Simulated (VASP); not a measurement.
## A VASP study of NiPt (PBEsol): structure first, properties next

Aim: relax NiPt, then compute properties on the relaxed cell. The steps: magnetic order: ferromagnetic, magnetic order: antiferromagnetic, q = (0, 0, 1/2), magnetic order: antiferromagnetic, q = (1/2, 1/2, 1/2), magnetic order: antiferromagnetic, q = (1/2, 1/2, 0), the orders side by side, relaxing cell and atoms (PBEsol), second relaxation, single point with fields (PBEsol), bands along the symmetry lines (PBEsol), density of states (PBEsol), band structure (PBEsol + SOC), volume scan with PBEsol and fit for PBEsol. Left out of this account: 1 further run (relaxation: it shows nothing beyond the runs told). The start is a computed cell from the Materials Project.

Program: VASP 6.6.1. Level of theory: PBEsol, spin-polarised from a ferromagnetic start (one magnetic atom a cell); plane waves and PAW (Ni, Pt), in the first sound run; inputs show where later runs differ. Results are calculated unless marked as measured.

Report form: the programs' logs are mostly left out.

**1. The starting structure**

Symmetry: P4/mmm, No. 123, tetragonal system. Conventional cell: a = 2.710 Å, b = 2.710 Å, c = 3.578 Å, α = 90.00°, β = 90.00°, γ = 90.00°. Nearest to Ni lie 8 Pt at 2.62 Å and 4 Ni at 2.71 Å. Nearest to Pt lie 8 Ni at 2.62 Å and 4 Pt at 2.71 Å. Farther neighbours are not listed.

**2. Magnetic order: ferromagnetic**

The properties of a magnet depend on its order, so a few collinear patterns are compared first on the cell as listed, beginning with all moments parallel. PBEsol restores the gradient expansion of exchange and is tuned for the cells of solids.

The input, INCAR:

```
SYSTEM = NiPt
PREC = Accurate
ENCUT = 400
EDIFF = 1E-06
NELM = 100
ISMEAR = 1
SIGMA = 0.2
LREAL = .FALSE.
ALGO = Normal
GGA = PS
NBANDS = 18
ISPIN = 2
MAGMOM = 1 0
LASPH = .TRUE.
LMAXMIX = 4
LORBIT = 11
LWAVE = .FALSE.
LCHARG = .FALSE.
KPAR = 4
ISIF = 2
```

The input, POSCAR:

```
NiPt
1.0
    2.7099397941      0.0000000000      0.0000000000
    0.0000000000      2.7099397941      0.0000000000
    0.0000000000      0.0000000000      3.5783200000
Ni Pt
1 1
Direct
    0.5000000000      0.5000000000      0.5000000000
    0.0000000000      0.0000000000      0.0000000000
```

The input, KPOINTS:

```
Automatic mesh
0
Gamma
8 8 6
0 0 0
```

PAW data sets: Ni and Pt (PBE family, release 64).

Run with:

```
$ mpirun -np 4 vasp_std
```

Elapsed: 5.8 s, on 4 MPI ranks of Intel Xeon 6975P-C (Granite Rapids), shared host; peak memory 0.56 GiB.

The k-mesh is coarse for a metal. The PAW data sets were made with PBE, which is usual practice but a small mismatch for other functionals. At this level the cell is under a tension of 5.8 GPa, so at these settings it is away from equilibrium.

Numbers from this step:

```yaml
scf_cycles: 14
electrons: 20
bands: 18
irreducible_k_points: 60
symmetry_operations: 16
free_energy_toten: -13.26 eV
energy_at_zero_smearing: -13.26 eV
fermi_energy: 10.06 eV
pressure: -5.752 GPa
moment_of_the_cell_from_the_last_line_of_the_log: 1.149 μB
metallic: yes
```

Spin moment in the PAW sphere by atom:

```csv
atom,spin moment in the PAW sphere (μB)
Ni1,0.782
Pt2,0.370
```

The run ends ferromagnetic with a largest moment of 0.78 μB, and the mesh shows no gap.

**3. Magnetic order: antiferromagnetic, q = (0, 0, 1/2)**

This step: PBEsol, spin-polarised from an antiferromagnetic start; plane waves and PAW (Ni, Pt) (VASP 6.6.1).

System of this step: NiPt. It takes space group P4/mmm (No. 123, tetragonal). Conventional cell: a = 2.710 Å, b = 2.710 Å, c = 3.578 Å, α = 90.00°, β = 90.00°, γ = 90.00°. Nearest to Ni lie 8 Pt at 2.62 Å and 4 Ni at 2.71 Å. Nearest to Pt lie 8 Ni at 2.62 Å and 4 Pt at 2.71 Å. Farther neighbours are not listed.

Next, a pattern with opposite moments, which needs a doubled cell; q is given in the reciprocal vectors of the primitive cell.

INCAR, as its differences from that of step 2:

```diff
@@ -10,5 +10,5 @@
 GGA = PS
-NBANDS = 18
+NBANDS = 28
 ISPIN = 2
-MAGMOM = 1 0
+MAGMOM = 1 -1 0 0
 LASPH = .TRUE.
```

The input, POSCAR:

```
NiPt
1.0
    2.7099397941      0.0000000000      0.0000000000
    0.0000000000      2.7099397941      0.0000000000
    0.0000000000      0.0000000000      7.1566400000
Ni Pt
2 2
Direct
    0.5000000000      0.5000000000      0.2500000000
    0.5000000000      0.5000000000      0.7500000000
    0.0000000000      0.0000000000      0.0000000000
    0.0000000000      0.0000000000      0.5000000000
```

The input, KPOINTS:

```
Automatic mesh
0
Gamma
8 8 3
0 0 0
```

Run with:

```
$ mpirun -np 4 vasp_std
```

Elapsed: 18 s, on 4 MPI ranks; peak memory 0.72 GiB.

At this level the cell is under a tension of 7.9 GPa, so at these settings it is away from equilibrium.

This step gave:

```yaml
scf_cycles: 28
electrons: 40
bands: 28
irreducible_k_points: 30
free_energy_toten: -26.47 eV
energy_at_zero_smearing: -26.47 eV
fermi_energy: 10.02 eV
pressure: -7.867 GPa
```

Spin moment in the PAW sphere by atom:

```csv
atom,spin moment in the PAW sphere (μB)
Ni1,0.0010
Ni2,-0.0010
Pt3,0.0000
Pt4,0.0000
```

The energy lies +13.6 meV an atom from the first pattern. The moments fall under 0.1 μB, and the mesh shows no gap.

**4. Magnetic order: antiferromagnetic, q = (1/2, 1/2, 1/2)**

INCAR is that of step 3.

The input, POSCAR:

```
NiPt
1.0
    5.4198795882      0.0000000000      0.0000000000
    2.7099397941      2.7099397941      0.0000000000
    2.7099397941      0.0000000000      3.5783200000
Ni Pt
2 2
Direct
    0.7500000000      0.5000000000      0.5000000000
    0.2500000000      0.5000000000      0.5000000000
    0.0000000000      0.0000000000      0.0000000000
    0.5000000000      0.0000000000      0.0000000000
```

The input, KPOINTS:

```
Automatic mesh
0
Gamma
8 8 8
0 0 0
```

Run with:

```
$ mpirun -np 4 vasp_std
```

Elapsed: 29 s, on 4 MPI ranks; peak memory 1 GiB.

At this level the cell is under a tension of 7.6 GPa, so at these settings it is away from equilibrium.

Numbers from this step:

| Quantity | Value |
| --- | --- |
| SCF cycles | 21 |
| irreducible k-points | 59 |
| free energy (TOTEN) | -26.49 eV |
| energy at zero smearing | -26.48 eV |
| Fermi energy | 10.06 eV |
| pressure | -7.631 GPa |

Spin moment in the PAW sphere by atom:

```csv
atom,spin moment in the PAW sphere (μB)
Ni1,0.265
Ni2,-0.265
Pt3,0.000
Pt4,0.000
```

The energy lies +9.5 meV an atom from the first pattern. The run ends antiferromagnetic with a largest moment of 0.27 μB, and the mesh shows no gap.

**5. Magnetic order: antiferromagnetic, q = (1/2, 1/2, 0)**

INCAR is that of step 4.

The input, POSCAR:

```
NiPt
1.0
    5.4198795882      0.0000000000      0.0000000000
    2.7099397941      2.7099397941      0.0000000000
    0.0000000000      0.0000000000      3.5783200000
Ni Pt
2 2
Direct
    0.0000000000      0.5000000000      0.5000000000
    0.5000000000      0.5000000000      0.5000000000
    0.0000000000      0.0000000000      0.0000000000
    0.5000000000      0.0000000000      0.0000000000
```

The input, KPOINTS:

```
Automatic mesh
0
Gamma
8 8 6
0 0 0
```

Run with:

```
$ mpirun -np 4 vasp_std
```

It took 21 s on 4 MPI ranks; peak memory 0.94 GiB.

Numbers from this step:

```
SCF cycles           : 19
irreducible k-points : 60
free energy (TOTEN)  : -26.48 eV
Fermi energy         : 10.05 eV
pressure             : -7.574 GPa
```

The energy lies +10.2 meV an atom from the first pattern. The run ends antiferromagnetic with a largest moment of 0.26 μB, and the mesh shows no gap.

**6. The orders side by side**

This step: collinear orders at PBEsol; plane waves and PAW (VASP 6.6.1).

No new run; the numbers come from the runs before.

Patterns, by row:

```csv
start,atoms,energy less that of the first (meV/atom),largest site moment (μB),end state
ferromagnetic,2,0,0.78,ferromagnetic
"antiferromagnetic, q = (0, 0, 1/2)",4,13.6,0,non-magnetic
"antiferromagnetic, q = (1/2, 1/2, 1/2)",4,9.5,0.27,antiferromagnetic
"antiferromagnetic, q = (1/2, 1/2, 0)",4,10.2,0.26,antiferromagnetic
```

The session goes on in the lowest magnetic state found: ferromagnetic. The next one lies 9.5 meV an atom higher.

**7. Relaxing cell and atoms (PBEsol)**

This step: PBEsol, spin-polarised from a ferromagnetic start; plane waves and PAW (Ni, Pt) (VASP 6.6.1).

System of this step: NiPt. Symmetry: P4/mmm, No. 123, tetragonal system. Conventional cell: a = 2.710 Å, b = 2.710 Å, c = 3.578 Å, α = 90.00°, β = 90.00°, γ = 90.00°. Nearest to Ni lie 8 Pt at 2.62 Å and 4 Ni at 2.71 Å. Nearest to Pt lie 8 Ni at 2.62 Å and 4 Pt at 2.71 Å. Farther neighbours are not listed.

The start need not lie at this functional's minimum. ISIF = 3 frees volume, shape and positions, and EDIFFG sets the threshold on forces and stress at which the search stops.

INCAR, as its differences from that of step 5:

```diff
@@ -10,5 +10,5 @@
 GGA = PS
-NBANDS = 28
+NBANDS = 18
 ISPIN = 2
-MAGMOM = 1 -1 0 0
+MAGMOM = 0.78 0.37
 LASPH = .TRUE.
@@ -19,2 +19,5 @@
 KPAR = 4
-ISIF = 2
+IBRION = 2
+NSW = 60
+ISIF = 3
+EDIFFG = -0.01
```

The input, POSCAR:

```
NiPt
1.0
    2.7099397941      0.0000000000      0.0000000000
    0.0000000000      2.7099397941      0.0000000000
    0.0000000000      0.0000000000      3.5783200000
Ni Pt
1 1
Direct
    0.5000000000      0.5000000000      0.5000000000
    0.0000000000      0.0000000000      0.0000000000
```

KPOINTS is that of step 5.

Run with:

```
$ mpirun -np 4 vasp_std
```

Wall time 33 s (4 MPI ranks); peak memory 0.59 GiB.

The magnetic order is the lowest of the few collinear ones that converged above; longer or canted patterns were not tried. The run keeps the 16 symmetry operations of its start, so it cannot find a distortion of lower symmetry.

Relaxation path:

```csv
step,energy less that of the first step (eV),largest force (eV/Å),pressure (GPa),volume (Å³)
1,0.0000,0.0000,-5.85,26.28
2,0.0329,0.0000,12.93,24.50
3,-0.0117,0.0000,0.20,25.66
4,-0.0117,0.0000,-0.30,25.68
5,-0.0117,0.0000,-0.24,25.67
6,-0.0117,0.0000,-0.14,25.66
7,-0.0117,0.0000,-0.17,25.65
8,-0.0117,0.0000,0.27,25.62
9,-0.0117,0.0000,0.09,25.64
10,-0.0117,0.0000,0.09,25.64
11,-0.0117,0.0000,0.07,25.64
```

```csv
"conventional cell, symmetrised",before,after,change
a (Å),2.710,2.689,-0.8 %
b (Å),2.710,2.689,-0.8 %
c (Å),3.578,3.547,-0.9 %
volume (Å³/atom),13.14,12.82,-2.4 %
```

The relaxed structure:

```cif
data_structure
_symmetry_space_group_name_H-M 'P 1'
_symmetry_Int_Tables_number 1
_cell_length_a 2.6888
_cell_length_b 2.6888
_cell_length_c 3.5472
_cell_angle_alpha 90.000
_cell_angle_beta 90.000
_cell_angle_gamma 90.000
_cell_volume 25.64
loop_
_atom_site_label
_atom_site_type_symbol
_atom_site_fract_x
_atom_site_fract_y
_atom_site_fract_z
_atom_site_occupancy
Ni1 Ni 0.50000 0.50000 0.50000 1
Pt2 Pt 0.00000 0.00000 0.00000 1
```

This step gave:

| Quantity | Value |
| --- | --- |
| electrons | 20 |
| bands | 18 |
| free energy (TOTEN) | -13.27 eV |
| energy at zero smearing | -13.27 eV |
| Fermi energy | 10.47 eV |
| pressure | 0.06748 GPa |
| moment of the cell, from the last line of the log | 1.103 μB |
| SCF cycles over all ionic steps | 75 |

Spin moment in the PAW sphere by atom:

```csv
atom,spin moment in the PAW sphere (μB)
Ni1,0.746
Pt2,0.357
```

It ends with forces that vanish by symmetry and a pressure of 0.07 GPa.

**8. Second relaxation**

A relaxation keeps the plane waves of the cell it began with, so it is repeated from the new cell, on a basis made for it.

INCAR is that of step 7.

The input, POSCAR:

```
NiPt
1.0
    2.6887735923      0.0000000000      0.0000000000
    0.0000000000      2.6887735923      0.0000000000
    0.0000000000      0.0000000000      3.5471714230
Ni Pt
1 1
Direct
    0.5000000000      0.5000000000      0.5000000000
    0.0000000000      0.0000000000      0.0000000000
```

KPOINTS is that of step 7.

Run with:

```
$ mpirun -np 4 vasp_std
```

Run time: 15 s. Hardware: 4 MPI ranks; peak memory 0.58 GiB; 50 s of CPU time.

Little changed from the start: no atom moved by 0.005 Å and no cell edge by 0.1 %.

This step gave:

| Property | Result |
| --- | --- |
| pressure | -0.08818 GPa |
| SCF cycles over all ionic steps | 34 |

It ends with forces that vanish by symmetry and a pressure of -0.09 GPa. The volume moved by only 0.01 %, so the volume is settled.

**9. Single point with fields (PBEsol)**

The relaxed cell gets a fresh self-consistent run, on a basis set for its own volume, to fix the density and to check the remaining stress.

INCAR, as its differences from that of step 8:

```diff
@@ -17,7 +17,5 @@
 LWAVE = .FALSE.
-LCHARG = .FALSE.
-KPAR = 4
-IBRION = 2
-NSW = 60
-ISIF = 3
-EDIFFG = -0.01
+LCHARG = .TRUE.
+ISIF = 2
+LELF = .TRUE.
+LVHAR = .TRUE.
```

The input, POSCAR:

```
NiPt
1.0
    2.6888555363      0.0000000000      0.0000000000
    0.0000000000      2.6888555363      0.0000000000
    0.0000000000      0.0000000000      3.5473420211
Ni Pt
1 1
Direct
    0.5000000000      0.5000000000      0.5000000000
    0.0000000000      0.0000000000      0.0000000000
```

KPOINTS is that of step 8.

Run with:

```
$ mpirun -np 4 vasp_std
```

Wall time 7.4 s (4 MPI ranks); peak memory 0.43 GiB; 25 s of CPU time.

With spin, VASP writes an ELF for each channel.

This step gave:

* SCF cycles: 13
* bands: 20
* pressure: 0.07160 GPa

Valence electrons inside each PAW sphere by angular momentum. Sphere charges, by row:

```csv
atom,s (e),p (e),d (e),tot (e)
Ni1,0.451,0.494,8.314,9.259
Pt2,0.707,0.673,8.052,9.432
```

Spin density in the ac plane at fractional y = 0.000, with atoms of Pt within 0.2 Å of it.

Ten even steps from '_' (-0.01 e/Å³) to '@' (0.24 e/Å³):
```
@@%%**==::..______..::==**%%
******==::..______..::==****
======--..__________..--====
::::::..______________..::::
____________________________
____________________________
____________________________
____________________________
____________________________
____________________________
____________________________
____________________________
____________________________
::::::..______________..::::
======--..__________..--====
******==::..______..::==****
@@%%**==::..______..::==**%%
@@@@**==::..______..::==**@@
```
Columns run along a (2.7 Å), rows up along c (3.5 Å). Atoms in or near the plane, at fractional coordinates: Pt at (0.00, 0.00).

Electrostatic potential energy in the ac plane at fractional y = 0.000, with atoms of Pt within 0.2 Å of it. With pseudopotentials it is smooth inside the atoms' cores, unlike the true potential.

Ten even steps from '0' (-69 eV) to '9' (3 eV):
```
00024799974200
00135899985310
22357999997532
45678999998765
77899999999987
99999999999999
99999999999999
99999999999999
99999999999999
99999999999999
99999999999999
99999999999999
77899999999987
45678999998765
22357999997532
00135899985310
00024799974200
00024799974200
```
Columns run along a (2.7 Å; values clipped at the 3rd and 97th percentile), rows up along c (3.5 Å). Atoms in or near the plane, at fractional coordinates: Pt at (0.00, 0.00).

Valence density in the ac plane at fractional y = 0.000, with atoms of Pt within 0.2 Å of it. It is the smooth field of the valence electrons, not physical close to the nuclei.

Ten even steps from '_' (0.2 e/Å³) to '@' (3.7 e/Å³):
```
@@%%**==--..______..--==**%%
##**++--::..______..::--++**
++====::..__________..::====
----::..______________..::--
......__________________....
____________________________
____________________________
____________________________
____________________________
____________________________
____________________________
____________________________
......__________________....
----::..______________..::--
++====::..__________..::====
##**++--::..______..::--++**
@@%%**==--..______..--==**%%
@@@@##++--..______..--++##@@
```
Columns run along a (2.7 Å), rows up along c (3.5 Å). Atoms in or near the plane, at fractional coordinates: Pt at (0.00, 0.00).

In this run the pressure is 0.07 GPa, small enough to go on.

(Part 1 of 3 ends here.)

[Lines on the potential files, build, host, timing and source positions are cut from VASP's logs without a mark.]

[Logs are printed without paths, hosts, clocks, repeated set-up lines and the standing remarks that a program may print on its own settings, such as how far it seeks lower states.]

[Hosts, paths, dates, database ids (printed as entryN), source tags and the programs' standing remarks are cut or masked in the printed files.]

[A measured line is paired with the nearest computed mode of its activity, which favours agreement.]

[In band tables of VASP the shares of atoms and orbitals are scaled to a sum of 1 inside the atoms' spheres.]
